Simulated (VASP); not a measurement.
VASP ran on this input.

### INCAR
```
# general
SYSTEM  = ZrN
PREC    = Accurate
ENCUT   = 520   # plane-wave cut-off (eV)
LREAL   = F   # projection in real space or not
LASPH   = T   # aspherical one-centre terms

# electronic loop
EDIFF   = 1E-6   # SCF stop (eV)
NELM    = 100   # most electronic steps
ALGO    = Normal
LMAXMIX = 4   # l cut-off of mixed one-centre charges
LMIXTAU = T

# smearing
ISMEAR  = 1   # Methfessel-Paxton
SIGMA   = 0.1   # width (eV)

# functional
METAGGA = R2SCAN

# ions
ISIF    = 2

# output
LWAVE   = F
LCHARG  = F
```

KPOINTS:
```
K-points
0
gamma
 12 12 12
0 0 0
```

### POSCAR
```
ZrN
1
    0.0000000000     2.3358000000     2.3358000000
    2.3358000000     0.0000000000     2.3358000000
    2.3358000000     2.3358000000     0.0000000000
Zr N
1 1
Direct
  0.0000000000   0.0000000000   0.0000000000
  0.5000000000   0.5000000000   0.5000000000
```

POTCAR, in this order: Zr_sv N (PBE.64 set). Program: vasp_std.

Write an equivalent input for the unnamed code.

One equivalent input (not run):
Unnamed-code input:
```yaml
crystal:
  lattice:
    - [0.0000000, 2.3358000, 2.3358000]
    - [2.3358000, 0.0000000, 2.3358000]
    - [2.3358000, 2.3358000, 0.0000000]
  atoms:
    - { symbol: Zr, position: [0.0000000, 0.0000000, 0.0000000] }
    - { symbol: N, position: [0.5000000, 0.5000000, 0.5000000] }
kpoints:
  mp_grid: { grid: [12, 12, 12] }
hamiltonian:
  xc: r2scan
  pseudopotentials: { kind: paw }
scf:
  occupations: { method: methfessel_paxton, width: 0.1 }
  max_iter: 100
output: { forces: true, stress: true, eigenvalues: true }
```
Limits of the translation: each code has its own PAW files, so the cut-off isn't converted (ENCUT is set for VASP's; basis.ecutwfc is left out, and the unnamed code then takes the one that its files recommend); the unnamed code stops its SCF on the density residual and VASP on the energy change (EDIFF).

The compound is ZrN in the rock salt structure. The cell was not relaxed at this level. The run is one of a series of settings (GGA removed, LMIXTAU = .TRUE., METAGGA = R2SCAN against the base run), some of them coarse on purpose.
